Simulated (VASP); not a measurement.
# MgB2 with PBEsol + D3(BJ): from relaxation to properties

Wanted: the relaxed cell of MgB2 and its properties. The steps: full relaxation (PBEsol + D3(BJ)), second relaxation, single point with fields (PBEsol + D3(BJ)), band structure (PBEsol + D3(BJ)), density of states (PBEsol + D3(BJ)), zone-centre phonons (PBEsol + D3(BJ)), volume scan with PBEsol + D3(BJ), fit for PBEsol + D3(BJ) and core levels (PBEsol + D3(BJ)). The start is a cell from a database of measured crystal structures.

Program: VASP 6.6.1. Level of theory: PBEsol with D3(BJ); plane waves and PAW (Mg, B). Results are calculated unless marked as measured.

### 1. Set-up

Before any relaxation, the start is as follows. It takes space group P6/mmm (No. 191, hexagonal). The conventional cell has a = 3.085 Å, b = 3.085 Å, c = 3.523 Å, α = 90.00°, β = 90.00°, γ = 120.00°. Nearest to Mg lie 12 B at 2.51 Å. Nearest to B lie 3 B at 1.78 Å and 6 Mg at 2.51 Å. Farther neighbours are not listed.

Structure file:

```cif
data_structure
_symmetry_space_group_name_H-M 'P6/mmm'
_symmetry_Int_Tables_number 191
_cell_length_a 3.0850
_cell_length_b 3.0850
_cell_length_c 3.5230
_cell_angle_alpha 90.000
_cell_angle_beta 90.000
_cell_angle_gamma 120.000
_cell_volume 29.04
loop_
_atom_site_label
_atom_site_type_symbol
_atom_site_symmetry_multiplicity
_atom_site_Wyckoff_symbol
_atom_site_fract_x
_atom_site_fract_y
_atom_site_fract_z
_atom_site_occupancy
Mg1 Mg 1 a 0.00000 0.00000 0.00000 1
B1 B 2 d 0.33333 0.66667 0.50000 1
```

### 2. Full relaxation (PBEsol + D3(BJ))

The start need not lie at this functional's minimum. ISIF = 3 frees volume, shape and positions, and EDIFFG sets the threshold on forces and stress at which the search stops. PBEsol restores the gradient expansion of exchange and is tuned for the cells of solids. A dispersion term adds the long-range attraction that semilocal functionals lack. D3 with Becke-Johnson damping keeps a finite attraction at short range.

INCAR

```
SYSTEM = MgB2
PREC = Accurate
ENCUT = 420
EDIFF = 1E-06
NELM = 100
ISMEAR = 0
SIGMA = 0.05
LREAL = .FALSE.
ALGO = Normal
GGA = PS
IVDW = 12
NBANDS = 10
LORBIT = 11
LWAVE = .FALSE.
LCHARG = .FALSE.
KPAR = 2
IBRION = 2
NSW = 60
ISIF = 3
EDIFFG = -0.01
```

POSCAR

```
MgB2
1.0
    3.0850000000      0.0000000000      0.0000000000
   -1.5425000000      2.6716883707      0.0000000000
    0.0000000000      0.0000000000      3.5230000000
Mg B
1 2
Direct
    0.0000000000      0.0000000000      0.0000000000
    0.3333333333      0.6666666667      0.5000000000
    0.6666666667      0.3333333333      0.5000000000
```

KPOINTS

```
Automatic mesh
0
Gamma
7 7 6
0 0 0
```

The projector-augmented-wave data sets are Mg and B (PBE family, release 64).

Command:

```bash
mpirun -np 2 vasp_std
```

Log:

```text
[banner, memory and clock lines left out]
running    2 mpi-ranks, on    1 nodes
 distrk:  each k-point on    1 cores,    2 groups
 distr:  one band on    1 cores,    1 groups

 POSCAR found type information on POSCAR MgB
 POSCAR found :  2 types and       3 ions
|                                                                             |
|               ----> ADVICE to this user running VASP <----                  |
|                                                                             |
|     You enforced a specific xc type in the INCAR file but a different       |
|     [... a line on the potential file left out ...]
|     I HOPE YOU KNOW WHAT YOU ARE DOING!                                     |
|                                                                             |

 LDA part: xc-table for (Slater+PW92), standard interpolation
 POSCAR, INCAR and KPOINTS ok, starting setup
 FFT: planning ... GRIDC
 FFT: planning ... GRID_SOFT
 FFT: planning ... GRID
 WAVECAR not read
 entering main loop
       N       E                     dE             d eps       ncg     rms          rms(c)
DAV:   1    -0.229097037165E+01   -0.22910E+01   -0.35417E+03   736   0.565E+02
DAV:   2    -0.175151603825E+02   -0.15224E+02   -0.14572E+02   890   0.929E+01
DAV:   3    -0.178001728343E+02   -0.28501E+00   -0.28472E+00   842   0.110E+01
DAV:   4    -0.178007061675E+02   -0.53333E-03   -0.53330E-03   854   0.506E-01
DAV:   5    -0.178007070372E+02   -0.86965E-06   -0.86999E-06   782   0.186E-02    0.516E+00
DAV:   6    -0.164432397878E+02    0.13575E+01   -0.18693E+00   698   0.653E+00    0.238E+00
DAV:   7    -0.162267052706E+02    0.21653E+00   -0.84030E-01   720   0.436E+00    0.748E-01
DAV:   8    -0.162238286069E+02    0.28767E-02   -0.67387E-02   720   0.149E+00    0.297E-01
DAV:   9    -0.162196810195E+02    0.41476E-02   -0.97483E-03   736   0.480E-01    0.553E-02
DAV:  10    -0.162196663939E+02    0.14626E-04   -0.10284E-03   778   0.175E-01    0.307E-02
DAV:  11    -0.162196251000E+02    0.41294E-04   -0.15243E-04   728   0.664E-02    0.177E-03
DAV:  12    -0.162196253041E+02   -0.20403E-06   -0.18455E-06   750   0.100E-02
   1 F= -.16923767E+02 E0= -.16923200E+02  d E =-.169238E+02
 curvature:   0.00 expect dE= 0.000E+00 dE for cont linesearch  0.000E+00
 trial: gam= 0.00000 g(F)=  0.177E-48 g(S)=  0.844E-01 ort = 0.000E+00 (trialstep = 0.100E+01)
 search vector abs. value=  0.844E-01
 bond charge predicted
       N       E                     dE             d eps       ncg     rms          rms(c)
DAV:   1    -0.162054690351E+02    0.14156E-01   -0.57940E-01   686   0.754E+00    0.493E-01
DAV:   2    -0.161999115389E+02    0.55575E-02   -0.83978E-03   684   0.572E-01    0.259E-01
DAV:   3    -0.161983593972E+02    0.15521E-02   -0.41530E-03   706   0.364E-01    0.445E-02
DAV:   4    -0.161983097640E+02    0.49633E-04   -0.15895E-04   690   0.785E-02    0.770E-03
DAV:   5    -0.161983097331E+02    0.30929E-07   -0.21532E-06   734   0.108E-02
   2 F= -.16949663E+02 E0= -.16949607E+02  d E =-.258957E-01
[...]
3 F= -.16954815E+02 E0= -.16954722E+02  d E =-.310475E-01
[...]
4 F= -.16955418E+02 E0= -.16955156E+02  d E =-.603357E-03
 trial-energy change:   -0.000603  1 .order   -0.000621   -0.001051   -0.000191
 step:   1.1913(harm=  1.1531)  dis= 0.00000  next Energy=   -16.955443 (dE=-0.628E-03)
 bond charge predicted
       N       E                     dE             d eps       ncg     rms          rms(c)
DAV:   1    -0.162160209411E+02    0.33109E-03   -0.10047E-03   734   0.208E-01    0.185E-02
DAV:   2    -0.162160004817E+02    0.20459E-04   -0.44314E-05   758   0.386E-02    0.792E-03
DAV:   3    -0.162159963153E+02    0.41664E-05   -0.16694E-05   702   0.200E-02    0.125E-03
DAV:   4    -0.162159962894E+02    0.25894E-07   -0.31640E-07   360   0.406E-03
   5 F= -.16955439E+02 E0= -.16955103E+02  d E =-.624311E-03
 curvature:  -0.57 expect dE=-0.128E-06 dE for cont linesearch -0.121E-06
 trial: gam= 0.00000 g(F)=  0.211E-48 g(S)=  0.227E-06 ort =-0.156E-04 (trialstep = 0.993E+00)
 search vector abs. value=  0.227E-06
 reached required accuracy - stopping structural energy minimisation
```

Run time: 6.6 s. Hardware: 2 MPI ranks of Intel Xeon 6975P-C (Granite Rapids), shared host; peak memory 0.28 GiB.

The logs omit lines about the potential files and the build; timing stands in the text.

OUTCAR, selected parts (step 2):

```text
ion  position               nearest neighbor table
   1  0.000  0.000  0.000-   2 2.51   3 2.51   2 2.51   3 2.51   3 2.51   3 2.51   2 2.51   2 2.51
                             3 2.51   3 2.51   2 2.51   2 2.51
   2  0.333  0.667  0.500-   3 1.78   3 1.78   3 1.78   1 2.51   1 2.51   1 2.51   1 2.51   1 2.51
                             1 2.51
   3  0.667  0.333  0.500-   2 1.78   2 1.78   2 1.78   1 2.51   1 2.51   1 2.51   1 2.51   1 2.51
                             1 2.51

  LATTYP: Found a hexagonal cell.
 ALAT       =     3.0850000000
 C/A-ratio  =     1.1419773096

 Subroutine GETGRP returns: Found 24 space group operations
 (whereof 24 operations were pure point group operations)

The static configuration has the point symmetry D_6h.

 Found     32 irreducible k-points:

   k-points           NKPTS =     32   k-points in BZ     NKDIM =     32   number of bands    NBANDS=     10

   dimension x,y,z NGX =    24 NGY =   24 NGZ =   24
   dimension x,y,z NGXF=    48 NGYF=   48 NGZF=   48

   ENCUT  =  420.0 eV  30.87 Ry    5.56 a.u.   5.16  5.16  5.89*2*pi/ulx,y,z

   NELECT =       8.0000    total number of electrons

 k-points in reciprocal lattice and weights: Automatic mesh
   0.00000000  0.00000000  0.00000000       0.003
   0.14285714 -0.00000000  0.00000000       0.020
   0.28571429  0.00000000  0.00000000       0.020
   0.42857143  0.00000000  0.00000000       0.020
   0.14285714  0.14285714  0.00000000       0.020
   0.28571429  0.14285714  0.00000000       0.041
   0.42857143  0.14285714  0.00000000       0.020
   0.28571429  0.28571429  0.00000000       0.020
   0.00000000  0.00000000  0.16666667       0.007
[...]
0.42857143  0.14285714  0.50000000       0.020
   0.28571429  0.28571429  0.50000000       0.020

 Edisp (eV)   -0.73907

 average (electrostatic) potential at core
       1 -34.9349       2 -25.8547       3 -25.8547

 E-fermi :   5.3854

 k-point     1 :       0.0000    0.0000    0.0000
  band No.  band energies     occupation
      1      -7.1663      2.00000
      2       2.5038      2.00000
      3       5.9226      0.00000
      4       5.9226      0.00000
      5       7.3080      0.00000
      6      12.0027      0.00000
      7      12.0027      0.00000
    ...

 k-point     2 :       0.1429   -0.0000    0.0000
  band No.  band energies     occupation
      1      -6.8025      2.00000
      2       2.8574      2.00000
      3       4.3038      2.00000
      4       5.1739      2.00000
      5       7.6252      0.00000
      6      11.7290      0.00000
      7      13.4915      0.00000
      8      14.6227      0.00000
      9      14.8120      0.00000
    ...

 k-point     3 :       0.2857    0.0000    0.0000
  band No.  band energies     occupation
      1      -5.7239      2.00000
      2       1.3325      2.00000
      3       3.8879      2.00000
      4       4.0393      2.00000
      5       8.5238      0.00000
      6      10.9889      0.00000
      7      11.8674      0.00000
      8      14.9651      0.00000
      9      16.7241      0.00000
    ...

 Edisp (eV)   -0.73944

  Total      -0.00145    -0.00145     0.00314    -0.00000    -0.00000     0.00000
  in kB      -0.08416    -0.08416     0.18198    -0.00000    -0.00000     0.00000
  external pressure =        0.00 kB  Pullay stress =        0.00 kB

  energy-cutoff  :      420.00
  volume of cell :       27.68
      direct lattice vectors                 reciprocal lattice vectors
     3.036746137  0.000000000 -0.000000000     0.329299834  0.190121348 -0.000000000
    -1.518373068  2.629899299  0.000000000    -0.000000000  0.380242696 -0.000000000
     0.000000000  0.000000000  3.465483998     0.000000000 -0.000000000  0.288559982

 POSITION                                       TOTAL-FORCE (eV/Angst)
 -----------------------------------------------------------------------------------
      0.00000      0.00000      0.00000        -0.000000     -0.000000      0.000000
     -0.00000      1.75327      1.73274         0.000000      0.000000     -0.000000
      1.51837      0.87663      1.73274        -0.000000     -0.000000      0.000000
 -----------------------------------------------------------------------------------
    total drift:                                0.000000     -0.000000      0.000000

  FREE ENERGIE OF THE ION-ELECTRON SYSTEM (eV)
  ---------------------------------------------------
  free  energy   TOTEN  =       -16.9554389570 eV

  energy  without entropy=      -16.9547666720  energy(sigma->0) =      -16.95510281

 reached required accuracy - stopping structural energy minimisation

 total charge
# of ion       s       p       d       tot
------------------------------------------
    1        0.163   0.192   0.064   0.419
    2        0.695   1.264   0.000   1.959
    3        0.695   1.264   0.000   1.959
--------------------------------------------------
tot          1.553   2.720   0.064   4.337

[... 3 further parts left out ...]
```

CONTCAR:

```
MgB2
   1.00000000000000
     3.0367461369729201    0.0000000000000000   -0.0000000000000000
    -1.5183730684864600    2.6298992994866373    0.0000000000000000
     0.0000000000000000    0.0000000000000000    3.4654839978822967
  Mg              B
     1     2
Direct
     0.0000000000000000    0.0000000000000000    0.0000000000000000
     0.3333333332999970    0.6666666667000030    0.5000000000000000
     0.6666666667000030    0.3333333332999970    0.5000000000000000
```

The k-mesh is coarse for a metal. The PAW data sets were made with PBE, which is usual practice but a small mismatch for other functionals. Dispersion corrections of this kind ignore metallic screening and tend to overbind metals. The run keeps the 24 symmetry operations of its start, so it cannot find a distortion of lower symmetry.

The steps of the relaxation:

```csv
step,energy less that of the first step (eV),largest force (eV/Å),pressure (GPa),volume (Å³)
1,0.0000,0.0000,-7.20,29.04
2,-0.0259,0.0000,3.04,27.25
3,-0.0310,0.0000,-0.13,27.74
4,-0.0317,0.0000,-0.03,27.69
5,-0.0317,0.0000,0.00,27.68
```

```csv
"conventional cell, symmetrised",before,after,change
a (Å),3.085,3.037,-1.6 %
b (Å),3.085,3.037,-1.6 %
c (Å),3.523,3.465,-1.6 %
volume (Å³/atom),9.68,9.23,-4.7 %
```

Final coordinates:

```xyz
3
Lattice="3.0367 0.0000 0.0000 -1.5184 2.6299 0.0000 0.0000 0.0000 3.4655" Properties=species:S:1:pos:R:3 pbc="T T T"
Mg    0.0000    0.0000    0.0000
B     0.0000    1.7533    1.7327
B     1.5184    0.8766    1.7327
```

Numbers from this step:

```
electrons                       : 8
bands                           : 10
irreducible k-points            : 32
symmetry operations             : 24
free energy (TOTEN)             : -16.96 eV
energy at zero smearing         : -16.96 eV
Fermi energy                    : 5.385 eV
pressure                        : 4.55e-4 GPa
metallic                        : yes
SCF cycles over all ionic steps : 30
```

It ends with forces that vanish by symmetry and a pressure of 0.00 GPa. The volume lies -4.7 % from that of the database's start, which holds the thermal and zero-point expansion of its experiment.

### 3. Second relaxation

A relaxation keeps the plane waves of the cell it began with, so it is repeated from the new cell, on a basis made for it.

INCAR is that of step 2.

POSCAR

```
MgB2
1.0
    3.0367461370      0.0000000000      0.0000000000
   -1.5183730685      2.6298992995      0.0000000000
    0.0000000000      0.0000000000      3.4654839979
Mg B
1 2
Direct
    0.0000000000      0.0000000000      0.0000000000
    0.3333333333      0.6666666667      0.5000000000
    0.6666666667      0.3333333333      0.5000000000
```

KPOINTS is that of step 2.

Command:

```bash
mpirun -np 2 vasp_std
```

Log:

```text
[banner, memory and clock lines left out]
running    2 mpi-ranks, on    1 nodes
 distrk:  each k-point on    1 cores,    2 groups
 distr:  one band on    1 cores,    1 groups

 POSCAR found type information on POSCAR MgB
 POSCAR found :  2 types and       3 ions
 [... a notice as in an earlier step ...]

 LDA part: xc-table for (Slater+PW92), standard interpolation
 POSCAR, INCAR and KPOINTS ok, starting setup
 FFT: planning ... GRIDC
 FFT: planning ... GRID_SOFT
 FFT: planning ... GRID
 WAVECAR not read
 entering main loop
       N       E                     dE             d eps       ncg     rms          rms(c)
DAV:   1    -0.135239308066E+01   -0.13524E+01   -0.34325E+03   736   0.561E+02
DAV:   2    -0.175591455610E+02   -0.16207E+02   -0.15408E+02   846   0.967E+01
DAV:   3    -0.178960645333E+02   -0.33692E+00   -0.33638E+00   806   0.118E+01
DAV:   4    -0.178967632054E+02   -0.69867E-03   -0.69862E-03   846   0.596E-01
DAV:   5    -0.178967654259E+02   -0.22205E-05   -0.22206E-05   764   0.291E-02    0.538E+00
DAV:   6    -0.164530665708E+02    0.14437E+01   -0.19587E+00   698   0.683E+00    0.249E+00
DAV:   7    -0.162235596075E+02    0.22951E+00   -0.90423E-01   720   0.461E+00    0.782E-01
DAV:   8    -0.162202929623E+02    0.32666E-02   -0.77337E-02   708   0.161E+00    0.294E-01
DAV:   9    -0.162158427451E+02    0.44502E-02   -0.10674E-02   722   0.510E-01    0.554E-02
DAV:  10    -0.162158250162E+02    0.17729E-04   -0.12781E-03   780   0.194E-01    0.340E-02
DAV:  11    -0.162157705389E+02    0.54477E-04   -0.21476E-04   706   0.793E-02    0.176E-03
DAV:  12    -0.162157707710E+02   -0.23213E-06   -0.23081E-06   766   0.115E-02
   1 F= -.16955213E+02 E0= -.16954877E+02  d E =-.169552E+02
 curvature:   0.00 expect dE= 0.000E+00 dE for cont linesearch  0.000E+00
 trial: gam= 0.00000 g(F)=  0.472E-49 g(S)=  0.223E-06 ort = 0.000E+00 (trialstep = 0.100E+01)
 search vector abs. value=  0.223E-06
 reached required accuracy - stopping structural energy minimisation
```

It took 3 s on 2 MPI ranks; peak memory 0.25 GiB; 3.1 s of CPU time.

Parts of OUTCAR (step 3):

```text
  LATTYP: Found a hexagonal cell.
 ALAT       =     3.0367461370
 C/A-ratio  =     1.1411833066

The static configuration has the point symmetry D_6h.

 Found     32 irreducible k-points:

   dimension x,y,z NGX =    20 NGY =   20 NGZ =   24
   dimension x,y,z NGXF=    40 NGYF=   40 NGZF=   48

   ENCUT  =  420.0 eV  30.87 Ry    5.56 a.u.   5.07  5.07  5.79*2*pi/ulx,y,z

   NELECT =       8.0000    total number of electrons

 E-fermi :   5.3854

 k-point     1 :       0.0000    0.0000    0.0000
  band No.  band energies     occupation
      1      -7.1663      2.00000
      2       2.5038      2.00000
      3       5.9225      0.00000
      4       5.9225      0.00000
      5       7.3081      0.00000
      6      12.0027      0.00000
      7      12.0027      0.00000
    ...

 k-point     2 :       0.1429   -0.0000    0.0000
  band No.  band energies     occupation
      1      -6.8025      2.00000
      2       2.8575      2.00000
      3       4.3038      2.00000
      4       5.1739      2.00000
      5       7.6253      0.00000
      6      11.7290      0.00000
      7      13.4914      0.00000
      8      14.6228      0.00000
      9      14.8121      0.00000
    ...

 Edisp (eV)   -0.73944

  Total      -0.00156    -0.00156     0.00300     0.00000    -0.00000     0.00000
  in kB      -0.09010    -0.09010     0.17373     0.00000    -0.00000     0.00000
  external pressure =       -0.00 kB  Pullay stress =        0.00 kB

  energy-cutoff  :      420.00
  volume of cell :       27.68
      direct lattice vectors                 reciprocal lattice vectors
     3.036746137  0.000000000  0.000000000     0.329299834  0.190121348  0.000000000
    -1.518373069  2.629899299  0.000000000     0.000000000  0.380242696  0.000000000
     0.000000000  0.000000000  3.465483998     0.000000000  0.000000000  0.288559982

 POSITION                                       TOTAL-FORCE (eV/Angst)
 -----------------------------------------------------------------------------------
      0.00000      0.00000      0.00000         0.000000      0.000000     -0.000000
     -0.00000      1.75327      1.73274        -0.000000      0.000000      0.000000
      1.51837      0.87663      1.73274         0.000000      0.000000     -0.000000
 -----------------------------------------------------------------------------------
    total drift:                                0.000000     -0.000000     -0.000000

  FREE ENERGIE OF THE ION-ELECTRON SYSTEM (eV)
  ---------------------------------------------------
  free  energy   TOTEN  =       -16.9552134387 eV

  energy  without entropy=      -16.9545396737  energy(sigma->0) =      -16.95487656

 total charge
# of ion       s       p       d       tot
------------------------------------------
    1        0.163   0.192   0.064   0.419
    2        0.695   1.264   0.000   1.959
    3        0.695   1.264   0.000   1.959
--------------------------------------------------
tot          1.554   2.720   0.064   4.337

[... 3 parts as in an earlier step ...]

[... 7 further parts left out ...]
```

CONTCAR:

```
MgB2
   1.00000000000000
     3.0367461370000002    0.0000000000000000    0.0000000000000000
    -1.5183730685000001    2.6298992994999999    0.0000000000000000
     0.0000000000000000    0.0000000000000000    3.4654839978999998
  Mg              B
     1     2
Direct
     0.0000000000000000    0.0000000000000000    0.0000000000000000
     0.3333333332999970    0.6666666667000030    0.5000000000000000
     0.6666666667000030    0.3333333332999970    0.5000000000000000
```

Little changed from the start: no atom moved by 0.005 Å and no cell edge by 0.1 %.

Numbers from this step:

```
energy at zero smearing         : -16.95 eV
pressure                        : -2.16e-4 GPa
SCF cycles over all ionic steps : 12
```

It ends with forces that vanish by symmetry and a pressure of 0.00 GPa. The volume moved by under 0.01 %: the run met its threshold at the first step.

[end of part 1 of 5]

[Lines on the potential files, build, host, timing and source positions are cut from VASP's logs without a mark.]

[Logs are printed without paths, hosts, clocks, repeated set-up lines and the standing remarks that a program may print on its own settings, such as how far it seeks lower states.]

[Hosts, paths, dates, database ids (printed as entryN), source tags and the programs' standing remarks are cut or masked in the printed files.]

[A measured line is paired with the nearest computed mode of its activity, which favours agreement.]

[In band tables of VASP the shares of atoms and orbitals are scaled to a sum of 1 inside the atoms' spheres.]
